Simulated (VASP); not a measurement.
VASP runs on Pd (space group Fm-3m) share one base input (PBE GGA, plane waves, VASP's PBE PAW potentials (set 64)) and change the settings named in each case.

**POSCAR**
```
Pd
1.0
  0.0000000000   1.9919470000   1.9919470000
  1.9919470000   0.0000000000   1.9919470000
  1.9919470000   1.9919470000   0.0000000000
Pd
1
Cartesian
  0.0000000000   0.0000000000   0.0000000000
```

### INCAR
```
! general
SYSTEM   =  Pd
PREC     =  Accurate
ENCUT    =  300   ! plane-wave cut-off (eV)
LREAL    =  F   ! projection in real space or not
LASPH    =  T   ! aspherical one-centre terms

! electronic loop
EDIFF    =  1E-6
NELM     =  100
ALGO     =  Normal
LMAXMIX  =  4   ! l cut-off of mixed one-centre charges

! smearing
ISMEAR   =  0   ! Gaussian
SIGMA    =  0.272

! functional
GGA      =  PE

! spin
ISPIN    =  2   ! spin-polarised

! ions
ISIF     =  2   ! forces and stress, cell fixed

! output
LWAVE    =  F
LCHARG   =  F
LORBIT   =  11
```

KPOINTS:
```
Regular mesh
0
Gamma
10 10 10
```

POTCAR, in this order: Pd (PBE.64 set). Program: vasp_std. The INCAR's line for the spin-polarised start is left out here.

```csv
change,E(σ→0) (eV/atom),pressure (GPa),−TS (eV)
base run,-5.2294,-4.84,-0.0668
"GGA removed, POTCAR Pd (LDA.64 set)",-6.4113,[?],[?]
"GGA_COMPAT = .FALSE., ISPIN removed, LNONCOLLINEAR = .TRUE., LSORBIT = .TRUE., another spin-polarised start, program vasp_ncl",-5.2729,-4.74,-0.0653
KPOINTS 8×8×8 Γ-centred mesh,-5.2001,-4.27,-0.0739
```

**Question.** Some entries are withheld; supply them.

**Answer.** 
- GGA removed, POTCAR Pd (LDA.64 set), pressure (GPa): -18.28
- GGA removed, POTCAR Pd (LDA.64 set), −TS (eV): -0.0669

Energies of different potentials or functionals have different zeros.  The run has a spin-polarised start. At 300 eV the pressure can carry a Pulay error.

Left out are runs that ran out of time, are held back, or changed the cell or the kind of run, fixed moments of cells without a moment, rows past the twelfth, gaps on odd meshes, pressures of charged cells and columns that move by less than the noise.

The structure comes from a computed database's Pd entry; how it stands against other phases isn't given here. The cell was not relaxed at this level, its lattice was scaled by up to 2.5 %.
